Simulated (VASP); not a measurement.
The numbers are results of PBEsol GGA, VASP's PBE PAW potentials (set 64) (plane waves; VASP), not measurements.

Input for VASP

### INCAR
```
ALGO  =  Normal
EDIFF  =  1E-6
EDIFFG  =  -0.02
ENCUT  =  620
GGA  =  PS
IBRION  =  2
ISIF  =  3
ISMEAR  =  1
LASPH  =  T
LCHARG  =  F
LMAXMIX  =  4
LREAL  =  F
LWAVE  =  F
NELM  =  100
NSW  =  40
PREC  =  Accurate
PSTRESS  =  450
SIGMA  =  0.1
SYSTEM  =  ZrN
```

POSCAR:
```
ZrN
1
    0.0000000000     2.2085585107     2.2085585107
    2.2085585107     0.0000000000     2.2085585107
    2.2085585107     2.2085585107     0.0000000000
Zr N
1 1
Direct
  0.0000000000   0.0000000000   0.0000000000
  0.5000000000   0.5000000000   0.5000000000
```

### KPOINTS
```
Automatic mesh
0
Gamma
14 14 14
0 0 0
```

POTCAR, in this order: Zr_sv N (PBE.64 set). Program: vasp_std.

The resulting files:

OSZICAR:
```
       N       E                     dE             d eps       ncg     rms          rms(c)
DAV:   1     0.150328428503E+03    0.15033E+03   -0.10793E+04  2496   0.165E+03
DAV:   2    -0.158689693028E+02   -0.16620E+03   -0.15827E+03  2900   0.415E+02
DAV:   3    -0.241956426150E+02   -0.83267E+01   -0.81622E+01  3432   0.922E+01
DAV:   4    -0.245654088553E+02   -0.36977E+00   -0.36955E+00  3368   0.171E+01
DAV:   5    -0.245733024740E+02   -0.78936E-02   -0.78931E-02  3416   0.215E+00    0.290E+01
DAV:   6    -0.214276502661E+02    0.31457E+01   -0.14937E+01  3000   0.349E+01    0.125E+01
DAV:   7    -0.213880456185E+02    0.39605E-01   -0.88962E-01  3392   0.834E+00    0.857E+00
DAV:   8    -0.213741827030E+02    0.13863E-01   -0.14679E-01  2936   0.393E+00    0.149E+00
DAV:   9    -0.213689512504E+02    0.52315E-02   -0.37444E-02  3484   0.140E+00    0.519E-01
DAV:  10    -0.213688666286E+02    0.84622E-04   -0.26505E-03  2880   0.665E-01    0.236E-01
DAV:  11    -0.213688525383E+02    0.14090E-04   -0.21479E-04  2884   0.179E-01    0.417E-02
DAV:  12    -0.213688489428E+02    0.35955E-05   -0.53485E-06  3260   0.260E-02    0.303E-03
DAV:  13    -0.213688491449E+02   -0.20216E-06   -0.25975E-07  1604   0.637E-03
   1 F= -.15317410E+02 E0= -.15317095E+02  d E =-.153174E+02
       N       E                     dE             d eps       ncg     rms          rms(c)
DAV:   1    -0.224005236478E+02   -0.10317E+01   -0.80667E+01  2504   0.111E+02    0.282E+01
DAV:   2    -0.203993626463E+02    0.20012E+01   -0.34464E+00  2512   0.255E+01    0.827E+00
DAV:   3    -0.200623915543E+02    0.33697E+00   -0.28362E+00  3452   0.158E+01    0.342E+00
DAV:   4    -0.201100574634E+02   -0.47666E-01   -0.57960E-02  2952   0.296E+00    0.176E+00
DAV:   5    -0.201506014575E+02   -0.40544E-01   -0.56727E-02  3956   0.153E+00    0.467E-01
DAV:   6    -0.201564177013E+02   -0.58162E-02   -0.84944E-03  4024   0.703E-01    0.129E-01
DAV:   7    -0.201564758097E+02   -0.58108E-04   -0.15553E-04  2820   0.178E-01    0.449E-02
DAV:   8    -0.201565005374E+02   -0.24728E-04   -0.29428E-05  3240   0.767E-02    0.165E-02
DAV:   9    -0.201565004633E+02    0.74188E-07   -0.14823E-06  2068   0.141E-02
   2 F= -.14947335E+02 E0= -.14947049E+02  d E =0.370075E+00
       N       E                     dE             d eps       ncg     rms          rms(c)
DAV:   1    -0.222442116883E+02   -0.20877E+01   -0.44421E+01  2516   0.864E+01    0.189E+01
DAV:   2    -0.214479693022E+02    0.79624E+00   -0.33362E+00  2900   0.217E+01    0.691E+00
DAV:   3    -0.211578597196E+02    0.29011E+00   -0.15989E+00  3592   0.126E+01    0.228E+00
DAV:   4    -0.211774258951E+02   -0.19566E-01   -0.34323E-02  2912   0.242E+00    0.108E+00
DAV:   5    -0.211967842643E+02   -0.19358E-01   -0.15139E-02  3976   0.835E-01    0.458E-01
DAV:   6    -0.212025499140E+02   -0.57656E-02   -0.77276E-03  4044   0.616E-01    0.919E-02
DAV:   7    -0.212026038183E+02   -0.53904E-04   -0.79744E-05  2792   0.128E-01    0.322E-02
DAV:   8    -0.212026163587E+02   -0.12540E-04   -0.12079E-05  3576   0.483E-02    0.304E-03
DAV:   9    -0.212026160437E+02    0.31500E-06   -0.63257E-07  1652   0.909E-03
   3 F= -.15353871E+02 E0= -.15353565E+02  d E =-.364611E-01
       N       E                     dE             d eps       ncg     rms          rms(c)
DAV:   1    -0.211942236452E+02    0.83927E-02   -0.78336E-03  2520   0.110E+00    0.246E-01
DAV:   2    -0.211940423678E+02    0.18128E-03   -0.46265E-04  2568   0.278E-01    0.756E-02
DAV:   3    -0.211940037325E+02    0.38635E-04   -0.24601E-04  3584   0.150E-01    0.285E-02
DAV:   4    -0.211940086970E+02   -0.49645E-05   -0.49595E-06  2892   0.283E-02    0.154E-02
DAV:   5    -0.211940138476E+02   -0.51505E-05   -0.42104E-06  3260   0.126E-02    0.540E-03
DAV:   6    -0.211940153369E+02   -0.14894E-05   -0.76242E-07  1452   0.769E-03    0.415E-04
DAV:   7    -0.211940153491E+02   -0.12205E-07   -0.23233E-07  1268   0.497E-03
   4 F= -.15353955E+02 E0= -.15353648E+02  d E =-.365445E-01
```

**OUTCAR**
```
------------------------ aborting loop because EDIFF is reached ----------------------------------------
  FORCE on cell =-STRESS in cart. coord.  units (eV):
  Direction    XX          YY          ZZ          XY          YZ          ZX
  --------------------------------------------------------------------------------------
  Total        5.8263772      5.8263772      5.8263772      0.0000000      0.0000000      0.0000000
  in kB      448.9456374    448.9456374    448.9456374      0.0000000      0.0000000      0.0000000
  external PRESSURE =      -1.0543626 kB  Pullay stress =     450.0000000 kB
  volume of cell :       20.79
      direct lattice vectors                 reciprocal lattice vectors
    -0.000000000  2.182537982  2.182537982    -0.229091088  0.229091088  0.229091088
     2.182537982 -0.000000000  2.182537982     0.229091088 -0.229091088  0.229091088
     2.182537982  2.182537982  0.000000000     0.229091088  0.229091088 -0.229091088
  FREE ENERGIE OF THE ION-ELECTRON SYSTEM (eV)
  ---------------------------------------------------
  free  energy   TOTEN  =       -21.1940153491 eV

  energy  without entropy=      -21.1930966755  energy(sigma->0) =      -21.19370912
  enthalpy is  TOTEN    =       -15.3539546924 eV   P V=        5.8400606567

 reached required accuracy - stopping structural energy minimisation
```
(Selected blocks of OUTCAR.)

CONTCAR:
```
ZrN
   1.00000000000000
    -0.0000000000000000    2.1825379817106527    2.1825379817106527
     2.1825379817106527   -0.0000000000000000    2.1825379817106527
     2.1825379817106527    2.1825379817106527    0.0000000000000000
  Zr              N
     1     1
Direct
     1.0000000000000000    1.0000000000000000    0.0000000000000000
     0.5000000000000000    0.5000000000000000    0.5000000000000000
```

Energy and stress use the plane-wave basis of the starting cell.

The compound is ZrN in the rock salt structure. This run relaxes it under an external pressure of 45 GPa. Symmetry was kept, so distortions that lower it aren't found. The electron count is odd and the run is not spin-polarised, which forces a metal.
